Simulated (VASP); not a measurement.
Computed with PBEsol GGA, VASP's PBE PAW potentials (set 64) (plane waves; VASP).

The input files of a VASP run:

**INCAR**
```
ALGO=Normal
EDIFF=1E-6
EDIFFG=-0.02
ENCUT=520
GGA=PS
IBRION=2
ISIF=3
ISMEAR=0
LASPH=T
LCHARG=F
LMAXMIX=4
LREAL=F
LWAVE=F
NELM=100
NSW=60
PREC=Accurate
SIGMA=0.05
SYSTEM=KZnF3
```

POSCAR:
```
KZnF3
1
    4.0500000000     0.0000000000     0.0000000000
    0.0000000000     4.0500000000     0.0000000000
    0.0000000000     0.0000000000     4.0500000000
K Zn F
1 1 3
Direct
  0.0000000000   0.0000000000   0.0000000000
  0.5000000000   0.5000000000   0.5000000000
  0.5000000000   0.0000000000   0.5000000000
  0.0000000000   0.5000000000   0.5000000000
  0.5000000000   0.5000000000   0.0000000000
```

**KPOINTS**
```
Regular mesh
0
gamma
5 5 5
```

POTCAR, in this order: K_sv Zn F (PBE.64 set). Program: vasp_std.

What will the output report for the number of irreducible k-points (NKPTS), largest plane-wave count, number of space-group operations, FFT grid (NGX, NGY, NGZ)?

The number of irreducible k-points (NKPTS) is 10. The largest plane-wave count is 1795. The number of space-group operations is 48 and the FFT grid (NGX, NGY, NGZ) comes out as 30 × 30 × 30.

The compound is KZnF3 in the cubic perovskite structure. This run relaxes it. Symmetry was kept, so distortions that lower it aren't found. This is the first pass, from a generated cell with a = 4.05 Å.
